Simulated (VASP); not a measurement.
Level of theory: PW91 GGA, VASP's PBE PAW potentials (set 64) (plane waves; VASP).

A VASP calculation is set up with these files.

**POSCAR**
```
NbC
1
    0.0000000000     2.2438953600     2.2438953600
    2.2438953600     0.0000000000     2.2438953600
    2.2438953600     2.2438953600     0.0000000000
Nb C
1 1
Direct
  0.0000000000   0.0000000000   0.0000000000
  0.5000000000   0.5000000000   0.5000000000
```

KPOINTS:
```
Automatic mesh
0
Gamma
14 14 14
0 0 0
```

INCAR:
```
SYSTEM = NbC
PREC = Accurate; ENCUT = 520; LREAL = .FALSE.
LASPH = .TRUE.
EDIFF = 1E-7; NELM = 100; ALGO = Normal
LMAXMIX = 4
ISMEAR = 1; SIGMA = 0.1
GGA = 91
ISIF = 2
LWAVE = .FALSE.; LCHARG = .FALSE.
```

POTCAR, in this order: Nb_sv C (PBE.64 set). Program: vasp_std.

The resulting files:

File OUTCAR:
```
 ion  position               nearest neighbor table
   1  0.000  0.000  0.000-   2 2.24   2 2.24   2 2.24   2 2.24   2 2.24   2 2.24
   2  0.500  0.500  0.500-   1 2.24   1 2.24   1 2.24   1 2.24   1 2.24   1 2.24
  LATTYP: Found a face centered cubic cell.
 ALAT       =     4.4877907200
 Subroutine PRICEL returns:
 Original cell was already a primitive cell.
 Subroutine GETGRP returns: Found 48 space group operations
The static configuration has the point symmetry O_h .
The dynamic configuration has the point symmetry O_h .
 Subroutine INISYM returns: Found 48 space group operations
 Subroutine IBZKPT returns following result:
 Found    104 irreducible k-points:

 Following reciprocal coordinates:
            Coordinates               Weight
  0.000000  0.000000  0.000000      1.000000
  0.071429  0.000000  0.000000      8.000000
  0.142857  0.000000  0.000000      8.000000
  0.214286  0.000000  0.000000      8.000000
  0.285714  0.000000  0.000000      8.000000
  0.357143  0.000000  0.000000      8.000000
  0.428571  0.000000  0.000000      8.000000
  0.500000  0.000000  0.000000      4.000000
  0.071429  0.071429  0.000000      6.000000
  0.142857  0.071429  0.000000     24.000000
  0.214286  0.071429  0.000000     24.000000
  0.285714  0.071429  0.000000     24.000000
  0.357143  0.071429  0.000000     24.000000
  0.428571  0.071429  0.000000     24.000000
  0.500000  0.071429  0.000000     24.000000
 -0.428571  0.071429  0.000000     24.000000
 -0.357143  0.071429  0.000000     24.000000
 -0.285714  0.071429  0.000000     24.000000
 -0.214286  0.071429  0.000000     24.000000
 -0.142857  0.071429  0.000000     24.000000
 -0.071429  0.071429  0.000000     12.000000
  0.142857  0.142857  0.000000      6.000000
  0.214286  0.142857  0.000000     24.000000
  0.285714  0.142857  0.000000     24.000000
...
```

File OSZICAR:
```
       N       E                     dE             d eps       ncg     rms          rms(c)
DAV:   1     0.151576832277E+03    0.15158E+03   -0.92705E+03  2496   0.142E+03
DAV:   2    -0.145562940723E+02   -0.16613E+03   -0.15874E+03  2828   0.497E+02
DAV:   3    -0.237879179906E+02   -0.92316E+01   -0.88201E+01  3588   0.946E+01
DAV:   4    -0.244033746933E+02   -0.61546E+00   -0.61255E+00  3832   0.252E+01
DAV:   5    -0.244283765275E+02   -0.25002E-01   -0.24912E-01  3772   0.398E+00    0.132E+01
DAV:   6    -0.206878433909E+02    0.37405E+01   -0.20286E+01  3844   0.391E+01    0.393E+00
DAV:   7    -0.205379447096E+02    0.14990E+00   -0.86275E-01  3604   0.985E+00    0.228E+00
DAV:   8    -0.205346613271E+02    0.32834E-02   -0.11940E-01  3372   0.370E+00    0.639E-01
DAV:   9    -0.205321145281E+02    0.25468E-02   -0.21109E-02  3460   0.117E+00    0.308E-01
DAV:  10    -0.205324646035E+02   -0.35008E-03   -0.12766E-03  3736   0.441E-01    0.119E-01
DAV:  11    -0.205323752026E+02    0.89401E-04   -0.56004E-04  3032   0.175E-01    0.251E-02
DAV:  12    -0.205323743161E+02    0.88647E-06   -0.38141E-05  3720   0.884E-02    0.881E-03
DAV:  13    -0.205323740380E+02    0.27812E-06   -0.98093E-07  3780   0.927E-03    0.604E-03
DAV:  14    -0.205323740090E+02    0.28979E-07   -0.49384E-07  3092   0.127E-02
   1 F= -.20532374E+02 E0= -.20532093E+02  d E =-.842314E-03
```

### OUTCAR
```
------------------------ aborting loop because EDIFF is reached ----------------------------------------
  FORCE on cell =-STRESS in cart. coord.  units (eV):
  Direction    XX          YY          ZZ          XY          YZ          ZX
  --------------------------------------------------------------------------------------
  Total        0.0036660      0.0036660      0.0036660      0.0000000     -0.0000000      0.0000000
  in kB        0.2599384      0.2599384      0.2599384      0.0000000     -0.0000000      0.0000000
  external PRESSURE =       0.2599384 kB  Pullay stress =       0.0000000 kB
  volume of cell :       22.60
      direct lattice vectors                 reciprocal lattice vectors
     0.000000000  2.243895360  2.243895360    -0.222826790  0.222826790  0.222826790
     2.243895360  0.000000000  2.243895360     0.222826790 -0.222826790  0.222826790
     2.243895360  2.243895360  0.000000000     0.222826790  0.222826790 -0.222826790
  FREE ENERGIE OF THE ION-ELECTRON SYSTEM (eV)
  ---------------------------------------------------
  free  energy   TOTEN  =       -20.5323740090 eV

  energy  without entropy=      -20.5315316946  energy(sigma->0) =      -20.53209324
```
(Selected blocks of OUTCAR.)

The compound is NbC in the rock salt structure. It was relaxed first. The electron count is odd and the run is not spin-polarised, which forces a metal.
